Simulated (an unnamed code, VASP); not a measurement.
# SnGe: VASP beside the unnamed code

Aim: how closely do two programs agree when they are given the same cell, functional and k mesh? The cell is generated by rule, not measured, and may not be a known phase. The cell is taken from a series of runs on this material, whose earlier steps may have relaxed, scaled, displaced or heated it; both programs get it as it stands.

Main program and level: unnamed code; plane waves, with VASP 6.6.1 beside it; LDA.

## Step 1: The structure

The structure is orthorhombic, space group Pmma (No. 51). Conventional cell: a = 4.296 Å, b = 4.296 Å, c = 6.075 Å, α = 90.00°, β = 90.00°, γ = 90.00°. Nearest to Ge lie 2 Sn at 2.63 Å and 2 Ge at 2.63 Å. Sn has 2 Ge at 2.63 Å and 2 Sn at 2.63 Å nearest. Farther neighbours are not listed.

Structure file:

```xyz
4
Lattice="4.2957 0.0000 0.0000 0.0000 4.2957 0.0000 0.0000 0.0000 6.0750" Properties=species:S:1:pos:R:3 pbc="T T T"
Ge    0.0000    0.0000    0.0000
Ge    2.1478    0.0000    1.5188
Sn    2.1478    2.1478    3.0375
Sn    0.0000    2.1478    4.5563
```

## Step 2: VASP: relaxation of cell and atoms, LDA, pair 1

The relaxed volume is the usual yardstick between codes: in a stiff, nearly cubic crystal its relative difference is about their pressure difference at one cell divided by the bulk modulus.

Lines of VASP's logs that name or quote its potential files are left out.

Input file INCAR:

```
SYSTEM = SnGe
PREC = Accurate
ENCUT = 500
EDIFF = 1E-07
NELM = 120
ISMEAR = 0
SIGMA = 0.02
LREAL = .FALSE.
ALGO = Normal
GGA = CA
NBANDS = 34
LORBIT = 11
LWAVE = .FALSE.
LCHARG = .FALSE.
ISIF = 3
IBRION = 2
NSW = 80
EDIFFG = -0.005
LASPH = .TRUE.
GGA_COMPAT = .FALSE.
NELMIN = 4
KPAR = 2
```

Input file POSCAR:

```
SnGe
1.0
    4.2956700000      0.0000000000      0.0000000000
    0.0000000000      4.2956700000      0.0000000000
    0.0000000000      0.0000000000      6.0750000000
Ge Sn
2 2
Direct
    0.0000000000      0.0000000000      0.0000000000
    0.5000000000      0.0000000000      0.2500000000
    0.5000000000      0.5000000000      0.5000000000
    0.0000000000      0.5000000000      0.7500000000
```

Input file KPOINTS:

```
Automatic mesh
0
Gamma
8 8 5
0 0 0
```

The projector-augmented-wave data sets are Ge_d and Sn_d (LDA family, release 64).

The run is started by

```bash
> mpirun -np 2 vasp_std
```

Numbers of over 12 decimals in the logs are rounded to 6 here.

Output:

```text
[banner, memory and clock lines left out]
running    2 mpi-ranks, on    1 nodes
 distrk:  each k-point on    1 cores,    2 groups
 distr:  one band on    1 cores,    1 groups

 POSCAR found type information on POSCAR GeSn
 POSCAR found :  2 types and       4 ions
 LDA part: xc-table for (Slater(with rela. corr.)+CA(PZ))
 , standard interpolation
 POSCAR, INCAR and KPOINTS ok, starting setup
 FFT: planning ... GRIDC
 FFT: planning ... GRID_SOFT
 FFT: planning ... GRID
 WAVECAR not read
 entering main loop
       N       E                     dE             d eps       ncg     rms          rms(c)
DAV:   1     0.511938552471E+03    0.51194E+03   -0.28587E+04  5648   0.343E+03
DAV:   2     0.765521790298E+02   -0.43539E+03   -0.42877E+03  5108   0.748E+02
DAV:   3    -0.137189533399E+02   -0.90271E+02   -0.89364E+02  5656   0.233E+02
DAV:   4    -0.190166338192E+02   -0.52977E+01   -0.52842E+01  5802   0.653E+01
DAV:   5    -0.191429717777E+02   -0.12634E+00   -0.12630E+00  6406   0.106E+01    0.482E+00
DAV:   6    -0.189276336081E+02    0.21534E+00   -0.15688E-01  6610   0.314E+00    0.280E+00
DAV:   7    -0.188286083606E+02    0.99025E-01   -0.20235E-01  5628   0.294E+00    0.234E-01
DAV:   8    -0.188293591217E+02   -0.75076E-03   -0.20204E-02  5686   0.135E+00    0.124E-01
DAV:   9    -0.188296217360E+02   -0.26261E-03   -0.17886E-03  6012   0.273E-01    0.518E-02
DAV:  10    -0.188296533652E+02   -0.31629E-04   -0.16437E-04  7372   0.100E-01    0.174E-02
DAV:  11    -0.188296577515E+02   -0.43863E-05   -0.27067E-05  5870   0.499E-02    0.474E-03
DAV:  12    -0.188296573141E+02    0.43737E-06   -0.26961E-06  6252   0.153E-02    0.149E-03
DAV:  13    -0.188296574008E+02   -0.86648E-07   -0.39104E-07  4276   0.389E-03
   1 F= -.18829657E+02 E0= -.18829657E+02  d E =-.188297E+02
[... from here on, the cycles between the ionic steps are left out ...]
   2 F= -.19014414E+02 E0= -.19014413E+02  d E =-.184756E+00
   3 F= -.19020848E+02 E0= -.19020826E+02  d E =-.191190E+00
   4 F= -.19079028E+02 E0= -.19079028E+02  d E =-.581801E-01
   5 F= -.19079314E+02 E0= -.19079313E+02  d E =-.584659E-01
   6 F= -.19080194E+02 E0= -.19080194E+02  d E =-.880620E-03
   7 F= -.19080195E+02 E0= -.19080194E+02  d E =-.880928E-03
   8 F= -.19080549E+02 E0= -.19080547E+02  d E =-.354355E-03
   9 F= -.19080583E+02 E0= -.19080579E+02  d E =-.388857E-03
  10 F= -.19080599E+02 E0= -.19080591E+02  d E =-.156044E-04
  11 F= -.19080599E+02 E0= -.19080592E+02  d E =-.161381E-04
  12 F= -.19080599E+02 E0= -.19080587E+02  d E =0.966520E-06
  13 F= -.19080603E+02 E0= -.19080594E+02  d E =-.381510E-05
  14 F= -.19080603E+02 E0= -.19080594E+02  d E =-.370621E-05
 curvature:  -0.37 expect dE=-0.231E-05 dE for cont linesearch -0.392E-07
 ZBRENT: interpolating
 opt :   0.4418  next Energy=   -19.080603 (dE=-0.374E-05)
 bond charge predicted
       N       E                     dE             d eps       ncg     rms          rms(c)
DAV:   1    -0.190806035795E+02   -0.30028E-06   -0.91985E-06  6068   0.357E-02    0.350E-03
DAV:   2    -0.190806033585E+02    0.22103E-06   -0.83803E-07  4426   0.123E-02    0.174E-03
DAV:   3    -0.190806032775E+02    0.81027E-07   -0.21982E-07  3290   0.582E-03    0.381E-04
DAV:   4    -0.190806032757E+02    0.18099E-08   -0.48874E-08  2568   0.247E-03
  15 F= -.19080603E+02 E0= -.19080594E+02  d E =-.377956E-05
 curvature:  -0.29 expect dE=-0.179E-05 dE for cont linesearch -0.455E-09
 trial: gam= 0.09491 g(F)=  0.269E-05 g(S)=  0.349E-05 ort =-0.226E-06 (trialstep = 0.953E+00)
 search vector abs. value=  0.643E-05
 reached required accuracy - stopping structural energy minimisation
```

From OUTCAR (step 2):

```text
ion  position               nearest neighbor table
   1  0.000  0.000  0.000-   2 2.63   4 2.63   4 2.63   2 2.63
   2  0.500  0.000  0.250-   1 2.63   3 2.63   3 2.63   1 2.63
   3  0.500  0.500  0.500-   2 2.63   4 2.63   2 2.63   4 2.63
   4  0.000  0.500  0.750-   1 2.63   3 2.63   1 2.63   3 2.63

  LATTYP: Found a simple tetragonal cell.
 ALAT       =     4.2956700000
 C/A-ratio  =     1.4142147791

 Subroutine GETGRP returns: Found  8 space group operations
 (whereof  4 operations were pure point group operations)

The static configuration has the point symmetry C_2v.
 The point group associated with its full space group is D_2h.

 Found     75 irreducible k-points:

   k-points           NKPTS =     75   k-points in BZ     NKDIM =     75   number of bands    NBANDS=     34

   dimension x,y,z NGX =    32 NGY =   32 NGZ =   48
   dimension x,y,z NGXF=    64 NGYF=   64 NGZF=   96

   ENCUT  =  500.0 eV  36.75 Ry    6.06 a.u.   7.83  7.83 11.08*2*pi/ulx,y,z

   NELECT =      56.0000    total number of electrons

 k-points in reciprocal lattice and weights: Automatic mesh
   0.00000000  0.00000000  0.00000000       0.003
   0.12500000  0.00000000  0.00000000       0.006
   0.00000000  0.12500000  0.00000000       0.006
   0.25000000  0.00000000  0.00000000       0.006
   0.00000000  0.25000000  0.00000000       0.006
   0.37500000  0.00000000  0.00000000       0.006
   0.00000000  0.37500000  0.00000000       0.006
   0.50000000  0.00000000  0.00000000       0.003
   0.00000000  0.50000000  0.00000000       0.003
[...]
-0.37500000  0.50000000  0.40000000       0.013
   0.50000000  0.50000000  0.40000000       0.006

 average (electrostatic) potential at core
       1 -74.8917       2 -74.8917       3-101.4261       4-101.4261

 E-fermi :   5.2669

 k-point     1 :       0.0000    0.0000    0.0000
  band No.  band energies     occupation
    ...
     22      -2.9621      2.00000
     23      -2.8575      2.00000
     24       2.4019      2.00000
     25       2.5163      2.00000
     26       4.4059      2.00000
     27       5.2944      0.05154
     28       5.3913      0.00000
     29       5.5553      0.00000
     30       6.0272      0.00000
     31       6.2560      0.00000
    ...

 k-point     2 :       0.1250    0.0000    0.0000
  band No.  band energies     occupation
    ...
     23      -2.7211      2.00000
     24       1.8477      2.00000
     25       2.6198      2.00000
     26       3.6067      2.00000
     27       4.8188      2.00000
     28       5.3011      0.01556
     29       5.9481      0.00000
     30       6.0492      0.00000
     31       6.9553      0.00000
     32       7.8260      0.00000
    ...

 k-point     3 :       0.0000    0.1250    0.0000
  band No.  band energies     occupation
    ...
     23      -2.8301      2.00000
     24       2.0110      2.00000
     25       2.4939      2.00000
     26       3.3761      2.00000
     27       4.8459      2.00000
     28       5.4355      0.00000
     29       5.4771      0.00000
     30       6.8859      0.00000
     31       6.9041      0.00000
     32       7.7822      0.00000
    ...

  Total       -0.0136489      0.0101338      0.0005816      0.0000000      0.0000000      0.0000000
  in kB       -0.1963467      0.1457809      0.0083660      0.0000000      0.0000000      0.0000000
  external PRESSURE =      -0.0140666 kB  Pullay stress =       0.0000000 kB

  energy-cutoff  :      500.00
  volume of cell :      111.37
      direct lattice vectors                 reciprocal lattice vectors
     4.272973395  0.000000000  0.000000000     0.234029072  0.000000000  0.000000000
     0.000000000  4.280881552  0.000000000     0.000000000  0.233596746  0.000000000
     0.000000000  0.000000000  6.088636826     0.000000000  0.000000000  0.164240376

 POSITION                                       TOTAL-FORCE (eV/Angst)
 -----------------------------------------------------------------------------------
      0.00000      0.00000      0.10051         0.000000      0.000000      0.004445
      2.13649      0.00000      1.42165         0.000000      0.000000     -0.004445
      2.13649      2.14044      2.93867         0.000000      0.000000      0.002848
      0.00000      2.14044      4.67212         0.000000      0.000000     -0.002848
 -----------------------------------------------------------------------------------
    total drift:                                0.000000      0.000000      0.000000

  FREE ENERGIE OF THE ION-ELECTRON SYSTEM (eV)
  ---------------------------------------------------
  free  energy   TOTEN  =       -19.0806032757 eV

  energy  without entropy=      -19.0805853951  energy(sigma->0) =      -19.08059434

 reached required accuracy - stopping structural energy minimisation

 total charge
# of ion       s       p       d       tot
------------------------------------------
    1        1.160   1.193  10.009  12.363
    2        1.160   1.193  10.009  12.363
    3        1.166   1.281   9.981  12.428
    4        1.166   1.281   9.981  12.428
--------------------------------------------------
tot          4.652   4.948  39.981  49.581

[... 3 further parts left out ...]
```

CONTCAR:

```
SnGe
   1.00000000000000
     4.2729733953876616    0.0000000000000000    0.0000000000000000
     0.0000000000000000    4.2808815520273846    0.0000000000000000
     0.0000000000000000    0.0000000000000000    6.0886368256200507
  Ge              Sn
     2     2
Direct
     0.0000000000000000    0.0000000000000000    0.0165079494214817
     0.5000000000000000    0.0000000000000000    0.2334920505785182
     0.5000000000000000    0.5000000000000000    0.4826485542119190
     0.0000000000000000    0.5000000000000000    0.7673514457880809
```

## Step 3: unnamed code: relaxation of cell and atoms, LDA, pair 1

The unnamed code runs on its PAW soft_1 files.

The same cell, functional (in two slightly different forms), mesh and smearing now go to the unnamed code, which takes its cutoff from its data sets.

Input file input.yaml:

```yaml
crystal:
  lattice:
    - [4.29567, 0.0, 0.0]
    - [0.0, 4.29567, 0.0]
    - [0.0, 0.0, 6.075]
  atoms:
    - { symbol: Ge, position: [0.0, 0.0, 0.0] }
    - { symbol: Ge, position: [0.5, 0.0, 0.25] }
    - { symbol: Sn, position: [0.5, 0.5, 0.5] }
    - { symbol: Sn, position: [0.0, 0.5, 0.75] }
kpoints:
  mp_grid: { grid: [8, 8, 5] }
hamiltonian:
  xc: lda
  pseudopotentials: { kind: paw, paw: { folder: soft_1 }, xc_functional: pbe }
scf:
  occupations: { method: gaussian, width: 0.02 }
output:
  forces: true
  stress: true
  eigenvalues: true
relax:
  adjacent_minimum: "off"
  f_tol: 0.004
  max_steps: 80
  cell: { stress_tol: 0.04 }
```

The run is started by

```bash
> dft run input.yaml --threads 8 --pin off --max-ram 20480MiB --backend cpu --events-out ev --progress --plain --runs-dir out
```

Output:

```text
Engine: dft, aarch64-unknown-linux-gnu
Pseudopotentials: kind: paw
Pseudopotential: Ge, paw, valence charge 14, recommended cutoff 420 eV (normal), soft_1/Ge.paw
Pseudopotential: Sn, paw, valence charge 14, recommended cutoff 420 eV (normal), soft_1/Sn.paw
Functional definition: SPW92
  exchange = slater_x
  correlation = pw_c
Crystal: 4 atoms, lattice volume = 112.101 Å³
Basis set: ecut = 420 eV, 2173 PW (Γ)
Bands: 34, of which v1, the nominal top of the filled ones, is band 28 counted from 1 (27 counted from 0)
Symmetry: 8 space group operations
Space group: Pmma (ITA 51), of the structure as read, at distance tolerance 4.8e-5 Å
k-points: 75 of 320
Non-local potential: Ge, projectors of the file, l = 0: 2, l = 1: 2, l = 2: 3, l = 3: 1
Non-local potential: Sn, projectors of the file, l = 0: 2, l = 1: 2, l = 2: 2, l = 3: 1
PAW form: soft (Blöchl's): semilocal exchange-correlation on the pseudo side does not see the compensation charge
PAW frozen core: Ge, regenerated for the run's functional, and the local potential with it (the file was generated under x = pbe(κ = 0.804, μ = 0.219515), c = pbe(β = 0.066725))
PAW frozen core: Sn, regenerated for the run's functional, and the local potential with it (the file was generated under x = pbe(κ = 0.804, μ = 0.219515), c = pbe(β = 0.066725))
PAW one-centre angular grid: Ge, 590 points (default); XC on 64 Gauss nodes
PAW one-centre angular grid: Sn, 590 points (default); XC on 64 Gauss nodes
Initial density: superposition of atomic densities (chi_scale 0.1, normalization cell, long waves kept (reshape's long-wave potential 0.01 eV rms))
Initial wavefunctions: pseudopotential atomic-orbital guess
Functional: x = slater, c = lda
SCF iter   1: F=—  HF=-20190.354259 eV  |F-HF|=—  |Δ(HF+E_count)|=         —  Δρ=2.72e-2  dr2=8.55e-1  ethr=3.10e-3  ⟨swp⟩=7.0  Hψ=11545  notcnv=0
preconditioner: auto → Resta (q_TF=auto, 2.430 Å⁻¹)  ε∞=2.6  [insulator: Δε(μ)=0.029 eV  Ē_g=20.875 eV  σ=0.020 eV  W_gap=0.68  n_scr=28 (ndim 8)  ℏωp=26.2 eV  f_vac=0.000  D(μ)=0.59/eV (n_scr^D=0)  ε∞_Penn≈2.6]
SCF iter   2: F=—  HF=-20190.171691 eV  |F-HF|=—  |Δ(HF+E_count)|=   1.83e-1  Δρ=1.51e-2  dr2=2.80e-1  ethr=1.53e-3  ⟨swp⟩=2.0  Hψ=3466  notcnv=0  defer=121
SCF iter   3: F=—  HF=-20190.099370 eV  |F-HF|=—  |Δ(HF+E_count)|=   7.23e-2  Δρ=1.48e-3  dr2=3.28e-3  ethr=5.00e-4  ⟨swp⟩=2.2  Hψ=3364  notcnv=0  defer=126
SCF iter   4: F=—  HF=-20190.099073 eV  |F-HF|=—  |Δ(HF+E_count)|=   2.97e-4  Δρ=7.83e-4  dr2=6.03e-4  ethr=5.86e-6  ⟨swp⟩=2.0  Hψ=4848  notcnv=0  defer=126
SCF iter   5: F=—  HF=-20190.099208 eV  |F-HF|=—  |Δ(HF+E_count)|=   1.35e-4  Δρ=2.64e-4  dr2=1.14e-4  ethr=1.08e-6  ⟨swp⟩=2.0  Hψ=4518  notcnv=0  defer=126
SCF iter   6: F=—  HF=-20190.099185 eV  |F-HF|=—  |Δ(HF+E_count)|=   2.34e-5  Δρ=7.16e-5  dr2=6.81e-6  ethr=2.04e-7  ⟨swp⟩=2.0  Hψ=4522  notcnv=0  defer=126
SCF iter   7: F=—  HF=-20190.099182 eV  |F-HF|=—  |Δ(HF+E_count)|=   2.42e-6  Δρ=1.89e-5  dr2=2.48e-7  ethr=1.22e-8  ⟨swp⟩=2.7  Hψ=3630  notcnv=0  defer=126
SCF iter   8: F=-20190.099183 eV  HF=-20190.099183 eV  |F-HF|=3.40e-9  |Δ(HF+E_count)|=   2.87e-7  Δρ=2.56e-6  dr2=6.53e-9  ethr=1.79e-10  ⟨swp⟩=11.0  Hψ=11564  notcnv=0
SCF 1 converged in 8 iterations: F = -20190.099183 eV  dr2 = 6.53e-9
  greatest PAW one-centre occupation: 0.998 electrons in one spin orbital (limit 2), on the Ge atom at site 1 (counted from 0), in its partial waves of l = 2
relax step   1: F+E_penalty+E_count = -20190.09918274 eV  Δ(F+E_penalty+E_count) = +0.000e0 eV  max|allowed force component| = 1.406e0 eV/Å  Δτ_max = 0.0000 Å  P = +0.724 GPa  Ω = 112.101 Å³  (8 SCF iters, dr2 threshold 1.00e-7 eV, accepted)
[...]
relax step   5: F+E_penalty+E_count = -20190.34806543 eV  Δ(F+E_penalty+E_count) = -6.976e-3 eV  max|allowed force component| = 3.113e-2 eV/Å  Δτ_max = 0.0167 Å  P = -0.048 GPa  Ω = 111.417 Å³  energy of the carried Pulay correction = +6.519e-5 eV  (5 SCF iters, dr2 threshold 4.00e-7 eV, accepted)
[...]
relax step   6: F+E_penalty+E_count = -20190.34821603 eV  Δ(F+E_penalty+E_count) = -1.506e-4 eV  max|allowed force component| = 6.352e-3 eV/Å  Δτ_max = 0.0030 Å  P = -0.018 GPa  Ω = 111.333 Å³  energy of the carried Pulay correction = +7.329e-5 eV  (4 SCF iters, dr2 threshold 6.05e-8 eV, accepted)
[...]
relax step   7: F+E_penalty+E_count = -20190.34822437 eV  Δ(F+E_penalty+E_count) = -8.334e-6 eV  max|allowed force component| = 1.886e-4 eV/Å  Δτ_max = 0.0004 Å  P = -0.001 GPa  Ω = 111.300 Å³  energy of the carried Pulay correction = +7.641e-5 eV  (4 SCF iters, dr2 threshold 2.52e-9 eV, accepted)
[...]
relax step   8: F+E_penalty+E_count = -20190.34814460 eV  Δ(F+E_penalty+E_count) = +7.977e-5 eV  max|allowed force component| = 1.692e-4 eV/Å  Δτ_max = 0.0000 Å  P = -0.000 GPa  Ω = 111.300 Å³  stress off target by 1.07e-3 GPa  SCF on the basis re-selected at this cell (its energy is not comparable with the rows above)  (4 SCF iters)
basis re-selected at this cell: Δ(F+E_penalty+E_count) = +7.977e-5 eV, ΔP = +0.001 GPa vs the last step (what re-selecting the basis moved, of the pressure what is left beyond the Pulay correction that the steps carried, after the strain that the cell walked since its last selection, with what the two solves' SCF thresholds leave and, on support functions, any second-order correction that the steps lacked; it is no m [...]
SCF converged after 4 iterations
Free energy (F): -20190.348145 eV
Harris-Foulkes:  -20190.348145 eV  (|F-HF|=1.46e-11)
Internal energy: -20190.348125 eV  (E = F + TS)
E sigma→0 (E₀):  -20190.348135 eV
Entropy (-TS):   -0.000020 eV (-0.005 meV/atom)
Fermi energy:    8.040227 eV
--- Per-component energies (eV) ---
  E_band       = -556.289163
  E_kinetic    = 526.169640
  E_local      = -7202.562103  (includes V_loc(G=0)·N_el)
  E_nonlocal   = 739.598109
  E_hartree    = 3457.311934
  E_xc         = -393.179487
  E_vxc        = -293.962356  (∫ρ·V_xc dr)
  E_paw        = -12319.032844  (= ΣΔE_a)
  E_vpaw       = -1240.156923  (= ΣTr[D̂ρ^β])
  E_aug_tail   = 0.000576  (compensation charges beyond the density's cutoff)
  E_ewald      = -5003.320386
  E_core_change = 4.666435  (= ΣΔE_core)
  E_smearing   = -0.000020  (= −TS)
  E_closure    = 0.000000  (closes the sum)
  Σ components = -20190.348145   (vs F -20190.348145, Δ=0.00e0)
--- Forces (eV/Å), atoms counted from 1 ---
  atom   1  Ge    -0.00000000     0.00000000    -0.00012969
  atom   2  Ge     0.00000000    -0.00000000     0.00012969
  atom   3  Sn    -0.00000000     0.00000000    -0.00016919
  atom   4  Sn     0.00000000    -0.00000000     0.00016919
  max |Σ_I F_I| component: 2.71e-20 eV/Å
--- Stress (GPa, compression-positive) ---
        0.000619      -0.000000      -0.000000
       -0.000000      -0.001074      -0.000000
       -0.000000      -0.000000       0.000026
  P = ⅓ Tr σ = -0.0001 GPa (-0.001 kbar)
--- Band table (eV; the first three rows and the last of 75) ---
  k-point 0: bands = [... 24 lower, 5.2890, 7.1443, 8.0662, 8.1656, 8.3289, 8.7990, 9.0138, 10.4303, ... 2 higher]
  k-point 1: bands = [... 24 lower, 5.4377, 5.9621, 7.6089, 7.7768, 8.5051, 8.9210, 9.7152, 10.3642, ... 2 higher]
  k-point 2: bands = [... 24 lower, 5.5834, 5.8384, 6.7790, 7.0566, 8.6505, 9.0492, 10.1372, 10.8969, ... 2 higher]
  k-point 74: bands = [... 24 lower, 4.6465, 4.6465, 4.6773, 4.6773, 10.9688, 10.9688, 11.1215, 11.1215, ... 2 higher]
--- Relaxed structure (7 steps of the walk, 7 accepted, 1 SCFs on fresh bases) ---
  F+E_penalty+E_count = -20190.34814460 eV   max|allowed force component| = 1.692e-4 eV/Å   (the final SCF, on the basis selected at the relaxed cell)
  cell:  # Å, volume = 111.3001 Å³
    - [4.271285, 0, 0]
    - [0, 4.280470, 0]
    - [0, 0, 6.087593]
  atoms:
    - { symbol: Ge, position: [0, 0, 0.016544] }
    - { symbol: Ge, position: [0.5, 0, 0.233456] }
    - { symbol: Sn, position: [0.5, 0.500000, 0.482643] }
    - { symbol: Sn, position: [0, 0.500000, 0.767357] }
```

Elapsed: 20 s, on 8 threads of Arm Neoverse V1, shared host; peak memory 0.65 GiB.

Reading the cycles: dr2 is the Hartree energy of the density residual (eV), the measure of convergence; HF is the Harris–Foulkes estimate of the energy, which meets the free energy F at convergence.

## Step 4: Side by side

Known differences besides the potentials themselves: the two LDA forms differ slightly; the cutoff is 420 eV in the unnamed code and 500 eV in VASP; VASP's log shows a relativistic correction to its local exchange, the unnamed code's none; the unnamed code adds a Pulay correction to the stress that steers its cell, VASP none. Total energies have different zeros and are not compared.

Compared:

```csv
quantity,unnamed code,VASP,difference
volume (Å³),111.30,111.37,-0.07 %
"edge a after relaxation, in the typed setting (Å)",4.271,4.273,-0.04 %
"edge b after relaxation, in the typed setting (Å)",4.280,4.281,-0.01 %
"edge c after relaxation, in the typed setting (Å)",6.088,6.089,-0.02 %
```

(Part 1 of 2 ends here.)

[Lines on the potential files, build, host, timing and source positions are cut from VASP's logs without a mark.]

[Logs are printed without paths, hosts, clocks, repeated set-up lines and the standing remarks that a program may print on its own settings, such as how far it seeks lower states.]

[Hosts, paths, dates, database ids (printed as entryN), source tags and the programs' standing remarks are cut or masked in the printed files.]

[VASP runs that did not converge can be left out without a line of their own.]
